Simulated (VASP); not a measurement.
**TaC (relaxed from the rock salt structure, space group Fm-3m): computed properties**

Level of theory: r2SCAN meta-GGA, VASP's PBE PAW potentials (set 64) (plane waves; VASP).

```
Quantity                                                              Result
----------------------------------  ----------------------------------------
space group                                                      Fm-3m (225)
cell                                a = b = c = 4.4678 Å, α = β = γ = 90.00°
volume per atom                                               11.15 Å^3/atom
band gap (over mesh and band path)  none (metal, semimetal or under 0.01 eV)
density                                                          14.37 g/cm³
```

```xyz
2
Lattice="0.0000 2.2339 2.2339 2.2339 0.0000 2.2339 2.2339 2.2339 0.0000" Properties=species:S:1:pos:R:3 pbc="T T T"
Ta     0.0000     0.0000     0.0000
C      2.2339     2.2339     2.2339
```

Unless said otherwise, spin-orbit coupling is left out, though it shifts the bands of the heavy elements here.

The structure was generated: TaC was put into the rock salt type (Fm-3m), which need not be its known phase. It was relaxed first, which changed the volume by -41 %. Symmetry was kept, so distortions that lower it aren't found. The electron count is odd and the run is not spin-polarised, which forces a metal.
